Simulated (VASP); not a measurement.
# Y2NO2 in VASP: single point with PBE+D3(BJ)

Aim: the single point of Y2NO2 with PBE+D3(BJ).

All numbers are computed with VASP 6.6.1; they aren't measurements. Logs are shortened: lines on timing, memory, paths and dates and some standing lists are left out, and cuts for length are marked.

## (1) The cell of the first run

The cell holds a slab with vacuum, 5 atoms: a = 3.649 Å, b = 3.519 Å, c = 34.000 Å, α = 90.00°, β = 90.00°, γ = 121.22°.

## (2) Single point, PBE+D3(BJ) (strain along x +0.050, then relaxed in part)

The input, INCAR:

```
SYSTEM = Y2NO2
  PREC = Accurate
  ENCUT = 520
  EDIFF = 1E-6
  ISMEAR = 0
  SIGMA = 0.1
  LREAL = .False.
  LASPH = .True.
  NELM = 120
  ALGO = Normal
  ISIF = 2
  LWAVE = .False.
  LCHARG = .False.
  LDIPOL = .True.
  IDIPOL = 3
  DIPOL = 0.5 0.5 0.500
  GGA = PE
  IVDW = 12
  NBANDS = 28
  GGA_COMPAT = .False.
  NELMDL = -8
```

The input, KPOINTS:

```
Automatic mesh
0
Gamma
  12 12 1
  0 0 0
```

The input, POSCAR:

```
Y2NO2
1.0
    3.6489724233      0.0000000000      0.0000000000
   -1.8244862116      3.0096217298      0.0000000000
    0.0000000000      0.0000000000     34.0000000000
Y N O
2 1 2
Direct
    0.3157064576      0.6314129153      0.5457991269
    0.6842935424      0.3685870847      0.4542008731
    0.0000000000      0.0000000000      0.5000000000
   -0.0264644713     -0.0529289427      0.5707820764
    0.0264644713      0.0529289427      0.4292179236
```

Potentials or basis: VASP PAW PBE potentials, release 64 (Y_sv, N, O).

The run is started by

```console
cat potpaw_PBE.64/Y_sv/POTCAR potpaw_PBE.64/N/POTCAR potpaw_PBE.64/O/POTCAR > POTCAR
mpirun -np 1 vasp_std > vasp.out
```

OUTCAR:

```text
SYSTEM = Y2NO2
   PREC = Accurate
   ENCUT = 520
   EDIFF = 1E-6
   ISMEAR = 0
   LREAL = .False.
   LASPH = .True.
   NELM = 120
   ISIF = 2
   GGA = PE
   IVDW = 12
   NELMDL = -8
 IVDW          = 12

 ion  position               nearest neighbor table
   1  0.316  0.631  0.546-   4 2.23   4 2.23   4 2.23   3 2.46   3 2.64   3 2.64   2 3.70   2 3.70
                             2 3.82
   2  0.684  0.369  0.454-   5 2.23   5 2.23   5 2.23   3 2.46   3 2.64   3 2.64   1 3.70   1 3.70
                             1 3.82
   3  0.000  0.000  0.500-   1 2.46   2 2.46   2 2.64   1 2.64   2 2.64   1 2.64
   4  0.974  0.947  0.571-   1 2.23   1 2.23   1 2.23
   5  0.026  0.053  0.429-   2 2.23   2 2.23   2 2.23

  Warning from LATTYP: Monoclinic adjustment (A1->A3, A2->A1, A3->A2)!
  LATTYP: Found a base centered orthorhombic cell.
 ALAT       =     3.6489724233
 B/A-ratio  =     1.6495721977
 C/A-ratio  =     9.3176916830

  Lattice vectors:

 A1 = (   1.8244862116,  -3.0096217298,   0.0000000000)
 A2 = (   1.8244862117,   3.0096217298,   0.0000000000)
 A3 = (   0.0000000000,   0.0000000000,  34.0000000000)

Analysis of symmetry for initial positions (statically):
=====================================================================
 Subroutine PRICEL returns:
 Original cell was already a primitive cell.

 Routine SETGRP: Setting up the symmetry group for a
 base centered orthorhombic supercell.

 Subroutine GETGRP returns: Found  4 space group operations
 (whereof  4 operations were pure point group operations)
 out of a pool of  8 trial point group operations.

The static configuration has the point symmetry C_2h.

Analysis of symmetry for dynamics (positions and initial velocities):
=====================================================================
 Subroutine PRICEL returns:
 Original cell was already a primitive cell.

 Routine SETGRP: Setting up the symmetry group for a
 base centered orthorhombic supercell.

 Subroutine GETGRP returns: Found  4 space group operations
 (whereof  4 operations were pure point group operations)
 out of a pool of  8 trial point group operations.

The dynamic configuration has the point symmetry C_2h.

 Subroutine INISYM returns: Found  4 space group operations
 (whereof  4 operations are pure point group operations),
 and found     1 'primitive' translations

----------------------------------------------------------------------------------------

                                     Primitive cell

  volume of cell :     373.3889

  direct lattice vectors                    reciprocal lattice vectors
     3.648972423  0.000000000  0.000000000     0.274049755  0.166133835  0.000000000
    -1.824486212  3.009621730  0.000000000     0.000000000  0.332267670  0.000000000
     0.000000000  0.000000000 34.000000000     0.000000000  0.000000000  0.029411765

  length of vectors
     3.648972423  3.519456335 34.000000000     0.320474210  0.332267670  0.029411765

  position of ions in fractional coordinates (direct lattice)
     0.315706458  0.631412915  0.545799127
     0.684293542  0.368587085  0.454200873
     0.000000000  0.000000000  0.500000000
     0.973535529  0.947071057  0.570782076
     0.026464471  0.052928943  0.429217924

  ion indices of the primitive-cell ions
   primitive index   ion index
                 1           1
                 2           2
                 3           3
                 4           4
                 5           5

----------------------------------------------------------------------------------------

 KPOINTS: Automatic mesh

Automatic generation of k-mesh.
 Grid dimensions read from file:
 generate k-points for:   12   12    1

 Generating k-lattice:

  Cartesian coordinates                     Fractional coordinates (reciprocal lattice)
     0.022837480  0.013844486  0.000000000     0.083333333  0.000000000  0.000000000
     0.000000000  0.027688973  0.000000000     0.000000000  0.083333333  0.000000000
     0.000000000  0.000000000  0.029411765     0.000000000  0.000000000  1.000000000

  Length of vectors
     0.026706184  0.027688973  0.029411765

  Shift w.r.t. Gamma in fractional coordinates (k-lattice)
     0.000000000  0.000000000  0.000000000

 Subroutine IBZKPT returns following result:
 ===========================================

 Found     43 irreducible k-points:

 Following reciprocal coordinates:
            Coordinates               Weight
  0.000000  0.000000  0.000000      1.000000
  0.083333  0.000000  0.000000      4.000000
  0.166667  0.000000  0.000000      4.000000
  0.250000  0.000000  0.000000      4.000000
  0.333333  0.000000  0.000000      4.000000
  0.416667  0.000000  0.000000      4.000000
[... 16 lines left out ...]
  0.333333  0.166667  0.000000      4.000000
  0.416667  0.166667  0.000000      4.000000
 [... further k-points ...]
   k-points           NKPTS =     43   k-points in BZ     NKDIM =     43   number of bands    NBANDS=     28
   number of dos      NEDOS =    301   number of ions     NIONS =      5
   total plane-waves  NPLWV = 200704
   dimension x,y,z NGX =    28 NGY =   28 NGZ =  256
   dimension x,y,z NGXF=    56 NGYF=   56 NGZF=  512
   ions per type =               2   1   2
   NGX,Y,Z   is equivalent  to a cutoff of  12.76, 13.23, 12.52 a.u.
   NGXF,Y,Z  is equivalent  to a cutoff of  25.51, 26.45, 25.03 a.u.
 SYSTEM =  Y2NO2
   PREC   = accura    normal or accurate (medium, high low for compatibility)
   ISTART =      0    job   : 0-new  1-cont  2-samecut
   ICHARG =      2    charge: 1-file 2-atom 10-const
   ISPIN  =      1    spin polarized calculation?
   LNONCOLLINEAR =      F non collinear calculations
   LSORBIT =      F    spin-orbit coupling
   LASPH  =      T    aspherical Exc in radial PAW
   ENCUT  =  520.0 eV  38.22 Ry    6.18 a.u.   6.78  6.54 63.22*2*pi/ulx,y,z
   NELM   =    120;   NELMIN=  2; NELMDL= -8     # of ELM steps
   EDIFF  = 0.1E-05   stopping-criterion for ELM
   LREAL  =      F    real-space projection
   EDIFFG = 0.1E-04   stopping-criterion for IOM
   NSW    =      0    number of steps for IOM
   IBRION =     -1    ionic relax: 0-MD 1-quasi-New 2-CG
   NFREE  =      0    steps in history (QN), initial steepest desc. (CG)
   ISIF   =      2    stress and relaxation
   ISYM   =      2    0-nonsym 1-usesym 2-fastsym
   POTIM  = 0.5000    time-step for ionic-motion
   TEBEG  =    0.0;   TEEND  =   0.0 temperature during run
   PSTRESS=    0.0 pullay stress
   NELECT =      39.0000    total number of electrons
   NUPDOWN=      -1.0000    fix difference up-down
   EMIN   =  10.00;   EMAX   =-10.00  energy-range for DOS
   EFERMI =   0.00;   METHOD = LEGACY
   ISMEAR =     0;   SIGMA  =   0.10  broadening in eV -4-tet -1-fermi 0-gaus
   EFERMI_NEDOS =   21; number of points for ismear=-14 and -15
   IALGO  =     38    algorithm
   IMIX   =      4    mixing-type and parameters
     AMIX     =   0.40;   BMIX     =  1.00
     AMIX_MAG =   1.60;   BMIX_MAG =  1.00
  volume/ion in A,a.u.               =      74.68       503.95
  Fermi-wavevector in a.u.,A,eV,Ry     =   0.770979  1.456939  8.087421  0.594409
  Thomas-Fermi vector in A             =   1.872299
   LORBIT       =      0    0 simple, 1 ext, 2 COOP (PROOUT), +10 PAW based schemes
   GGA     = PE    functional components
   LHFCALC =     F    Hartree Fock is set to
   AEXX    =    0.0000 exact exchange contribution
   IVDW    =    12    specifies the selected vdW correction
   LEPSILON=     F    determine dielectric tensor
   LRPA    =     F    only Hartree local field effects (RPA)
 non-spin polarized calculation
 Gauss-broadening in eV      SIGMA  =   0.10
  energy-cutoff  :      520.00
  volume of cell :      373.39
 maximum number of plane-waves:     10159
   NGX = 13   NGY = 13   NGZ =127

 number of electron      39.0000001 magnetization

 dipolmoment           0.000000      0.000000      0.000000 electrons x Angstroem

 Free energy of the ion-electron system (eV)
  ---------------------------------------------------
  ext. energy  EPLUGINS =         0.00000000
  ---------------------------------------------------
  free energy    TOTEN  =       -41.82735707 eV

  energy without entropy =      -41.77889507  energy(sigma->0) =      -41.80312607

 E-fermi :  -3.4277     XC(G=0):  -2.4672

 val. band max:       -3.4278061582   @ k =   0.3333   0.2500   0.0000
 cond. band min:      -3.4273851371   @ k =   0.4167   0.2500   0.0000
 fundamental gap:      0.0004210211
 Fermi energy:        -3.4277011585

 k-point     1 :       0.0000    0.0000    0.0000
  band No.  band energies     occupation
      1     -45.1922      2.00000
      2     -45.1698      2.00000
      3     -25.5670      2.00000
      4     -25.3066      2.00000
      5     -25.0208      2.00000
      6     -24.9926      2.00000
[... 20 lines left out ...]
     27       1.4106      0.00000
     28       1.9190      0.00000

 k-point     2 :       0.0833    0.0000    0.0000
  band No.  band energies     occupation
      1     -45.1878      2.00000
      2     -45.1662      2.00000
      3     -25.5511      2.00000
      4     -25.3317      2.00000
      5     -25.0757      2.00000
      6     -25.0482      2.00000
[... 20 lines left out ...]
     27       1.4939      0.00000
     28       1.8992      0.00000

 k-point     3 :       0.1667    0.0000    0.0000
  band No.  band energies     occupation
      1     -45.1758      2.00000
      2     -45.1562      2.00000
      3     -25.5173      2.00000
      4     -25.4370      2.00000
      5     -25.2728      2.00000
      6     -25.1018      2.00000
[... 20 lines left out ...]
     27       1.7119      0.00000
     28       2.1797      0.00000

 k-point     4 :       0.2500    0.0000    0.0000
  band No.  band energies     occupation
      1     -45.1590      2.00000
      2     -45.1428      2.00000
      3     -25.6401      2.00000
      4     -25.5874      2.00000
      5     -25.3779      2.00000
      6     -25.1208      2.00000
[... 20 lines left out ...]
     27       2.1790      0.00000
     28       2.4697      0.00000

 k-point     5 :       0.3333    0.0000    0.0000
  band No.  band energies     occupation
      1     -45.1417      2.00000
      2     -45.1298      2.00000
      3     -25.8422      2.00000
      4     -25.7998      2.00000
      5     -25.3119      2.00000
      6     -25.1280      2.00000
[... 20 lines left out ...]
     27       2.6269      0.00000
     28       2.8767      0.00000

 k-point     6 :       0.4167    0.0000    0.0000
  band No.  band energies     occupation
      1     -45.1284      2.00000
      2     -45.1209      2.00000
      3     -25.9917      2.00000
      4     -25.9478      2.00000
      5     -25.2361      2.00000
      6     -25.1437      2.00000
[... 463 lines left out ...]
      5     -25.3510      2.00000
      6     -25.1281      2.00000
[... 20 lines left out ...]
     27       2.4463      0.00000
     28       2.6873      0.00000

 k-point    22 :       0.2500    0.1667    0.0000
  band No.  band energies     occupation
      1     -45.1322      2.00000
      2     -45.1207      2.00000
      3     -25.8693      2.00000
      4     -25.8269      2.00000
      5     -25.2955      2.00000
      6     -25.1790      2.00000
[... 20 lines left out ...]
     27       2.7423      0.00000
     28       2.8695      0.00000

 k-point    23 :       0.3333    0.1667    0.0000
  band No.  band energies     occupation
      1     -45.1213      2.00000
      2     -45.1143      2.00000
      3     -25.9826      2.00000
      4     -25.9214      2.00000
      5     -25.2681      2.00000
      6     -25.2243      2.00000
[... 20 lines left out ...]
     27       2.7848      0.00000
     28       3.1121      0.00000

 k-point    24 :       0.4167    0.1667    0.0000
  band No.  band energies     occupation
      1     -45.1174      2.00000
      2     -45.1139      2.00000
      3     -26.0133      2.00000
      4     -25.9477      2.00000
      5     -25.2781      2.00000
      6     -25.2411      2.00000
[... 20 lines left out ...]
     27       2.8060      0.00000
     28       3.1872      0.00000

 [... further k-points ...]

------------------------ aborting loop because EDIFF is reached ----------------------------------------

 vacuum level on the upper side and lower side of the slab       (xc-potential included)        -0.007        -0.007

 Edisp (eV)   -0.78701

 E8    (eV) :    -0.3679

  FORCE on cell =-STRESS in cart. coord.  units (eV):
  Direction    XX          YY          ZZ          XY          YZ          ZX
  --------------------------------------------------------------------------------------
  -------------------------------------------------------------------------------------
  Total      -4.51627    -2.95113    -0.05648    -0.00000    -0.00922    -0.00000
  in kB     -19.37888   -12.66304    -0.24235    -0.00000    -0.03955    -0.00000
  external pressure =      -10.76 kB  Pullay stress =        0.00 kB

 VOLUME and BASIS-vectors are now :
 -----------------------------------------------------------------------------
  energy-cutoff  :      520.00
  volume of cell :      373.39
      direct lattice vectors                 reciprocal lattice vectors
     3.648972423  0.000000000  0.000000000     0.274049755  0.166133835  0.000000000
    -1.824486212  3.009621730  0.000000000     0.000000000  0.332267670  0.000000000
     0.000000000  0.000000000 34.000000000     0.000000000  0.000000000  0.029411765

 POSITION                                       TOTAL-FORCE (eV/Angst)
 -----------------------------------------------------------------------------------
     -0.00000      1.90031     18.55717         0.000000      0.009836     -0.006732
      1.82449      1.10931     15.44283        -0.000000     -0.009836      0.006732
      0.00000      0.00000     17.00000         0.000000      0.000000      0.000000
      1.82449      2.85033     19.40659        -0.000000     -0.008322      0.004624
     -0.00000      0.15930     14.59341         0.000000      0.008322     -0.004624
 -----------------------------------------------------------------------------------
    total drift:                               -0.000000      0.000000     -0.000000

  FREE ENERGIE OF THE ION-ELECTRON SYSTEM (eV)
  ---------------------------------------------------
  free  energy   TOTEN  =       -42.6143720669 eV

  energy  without entropy=      -42.5659100645  energy(sigma->0) =      -42.59014107

 vacuum level on the upper side and lower side of the slab         1.773         1.773
```

Wall time 24 min (1 thread of Oxide Virtual Turin-like, shared host); peak memory 0.74 GiB.

What came out:

- Free energy: -42.6144 eV
- Largest force: 0.012 eV/Å
- Band gap on the k mesh: zero (an odd number of electrons rules out a gap without spin polarisation)
- Dispersion energy per atom: -0.157 eV

Forces on the atoms (eV/Å):
```
Y    0.000  0.010 -0.007
Y    0.000 -0.010  0.007
N    0.000  0.000  0.000
O    0.000 -0.008  0.005
O    0.000  0.008 -0.005
```

Caveat: the cell differs from its parent crystal (strain along x +0.050, then relaxed in part); an odd number of electrons without spin polarisation forces a metal; a magnetic or distorted state may lie lower.
